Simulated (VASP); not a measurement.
Method: LDA (Ceperley-Alder, Perdew-Zunger), VASP's LDA PAW potentials (set 64) (plane waves; VASP 6.6.1).

VASP input:

**POSCAR**
```
MgO
1
    0.0000000000     2.0865247311     2.0865247311
    2.0865247311     0.0000000000     2.0865247311
    2.0865247311     2.0865247311     0.0000000000
Mg O
1 1
Direct
  0.0000000000   0.0000000000   0.0000000000
  0.5000000000   0.5000000000   0.5000000000
```

File KPOINTS:
```
K-points
0
Gamma
  10 10 10
0 0 0
```

INCAR:
```
SYSTEM = MgO
PREC = Accurate
ENCUT = 520
EDIFF = 1E-8
NELM = 100
ALGO = Normal
LREAL = .FALSE.
LASPH = .TRUE.
ISMEAR = 0
SIGMA = 0.05
LWAVE = .FALSE.
LCHARG = .FALSE.
IBRION = 1
ISIF = 2
NSW = 30
EDIFFG = -0.001
```

POTCAR, in this order: Mg O (LDA.64 set). Program: vasp_std.

Output of the run:

File OUTCAR:
```
 ion  position               nearest neighbor table
   1  0.000  0.000  0.000-   2 2.09   2 2.09   2 2.09   2 2.09   2 2.09   2 2.09
   2  0.500  0.500  0.500-   1 2.09   1 2.09   1 2.09   1 2.09   1 2.09   1 2.09
  LATTYP: Found a face centered cubic cell.
 ALAT       =     4.1730494622
 Subroutine PRICEL returns:
 Original cell was already a primitive cell.
 Subroutine GETGRP returns: Found 48 space group operations
The static configuration has the point symmetry O_h .
The dynamic configuration has the point symmetry O_h .
 Subroutine INISYM returns: Found 48 space group operations
 Subroutine IBZKPT returns following result:
 Found     47 irreducible k-points:

 Following reciprocal coordinates:
            Coordinates               Weight
  0.000000  0.000000  0.000000      1.000000
  0.100000  0.000000  0.000000      8.000000
  0.200000  0.000000  0.000000      8.000000
  0.300000  0.000000  0.000000      8.000000
  0.400000  0.000000  0.000000      8.000000
  0.500000  0.000000  0.000000      4.000000
  0.100000  0.100000  0.000000      6.000000
  0.200000  0.100000  0.000000     24.000000
  0.300000  0.100000  0.000000     24.000000
...
```

OSZICAR:
```
       N       E                     dE             d eps       ncg     rms          rms(c)
DAV:   1     0.115609162386E+02    0.11561E+02   -0.50950E+03   872   0.904E+02
DAV:   2    -0.147125606092E+02   -0.26273E+02   -0.26037E+02   944   0.144E+02
DAV:   3    -0.150210812218E+02   -0.30852E+00   -0.30852E+00   984   0.175E+01
DAV:   4    -0.150213530468E+02   -0.27182E-03   -0.27182E-03  1008   0.489E-01
DAV:   5    -0.150213533032E+02   -0.25638E-06   -0.25638E-06  1016   0.106E-02    0.707E+00
DAV:   6    -0.135068875879E+02    0.15145E+01   -0.99113E+00   752   0.221E+01    0.226E+00
DAV:   7    -0.134659364260E+02    0.40951E-01   -0.51670E-02   768   0.269E+00    0.126E+00
DAV:   8    -0.134422694990E+02    0.23667E-01   -0.25182E-02   768   0.214E+00    0.137E-01
DAV:   9    -0.134421807913E+02    0.88708E-04   -0.16906E-04  1120   0.135E-01    0.825E-02
DAV:  10    -0.134421539703E+02    0.26821E-04   -0.42361E-05   776   0.817E-02    0.746E-03
DAV:  11    -0.134421532057E+02    0.76468E-06   -0.30448E-06   904   0.111E-02    0.244E-03
DAV:  12    -0.134421531777E+02    0.27943E-07   -0.20097E-07   824   0.353E-03    0.364E-04
DAV:  13    -0.134421531781E+02   -0.41672E-09   -0.36053E-09   488   0.608E-04
   1 F= -.13442153E+02 E0= -.13442153E+02  d E =-.134422E+02
```

File OUTCAR:
```
------------------------ aborting loop because EDIFF is reached ----------------------------------------
  FORCE on cell =-STRESS in cart. coord.  units (eV):
  Direction    XX          YY          ZZ          XY          YZ          ZX
  --------------------------------------------------------------------------------------
  Total       -0.3814171     -0.3814171     -0.3814171     -0.0000000      0.0000000     -0.0000000
  in kB      -33.6364498    -33.6364498    -33.6364498     -0.0000000      0.0000000     -0.0000000
  external PRESSURE =     -33.6364498 kB  Pullay stress =       0.0000000 kB
  volume of cell :       18.17
      direct lattice vectors                 reciprocal lattice vectors
     0.000000000  2.086524731  2.086524731    -0.239632913  0.239632913  0.239632913
     2.086524731  0.000000000  2.086524731     0.239632913 -0.239632913  0.239632913
     2.086524731  2.086524731  0.000000000     0.239632913  0.239632913 -0.239632913
  FREE ENERGIE OF THE ION-ELECTRON SYSTEM (eV)
  ---------------------------------------------------
  free  energy   TOTEN  =       -13.4421531781 eV

  energy  without entropy=      -13.4421531781  energy(sigma->0) =      -13.44215318

 reached required accuracy - stopping structural energy minimisation
```
(Selected blocks of OUTCAR.)

The compound is MgO in the rock salt structure. This cell is one point of a volume scan, at 1.02 of the reference volume. The start is the result of an earlier pass.
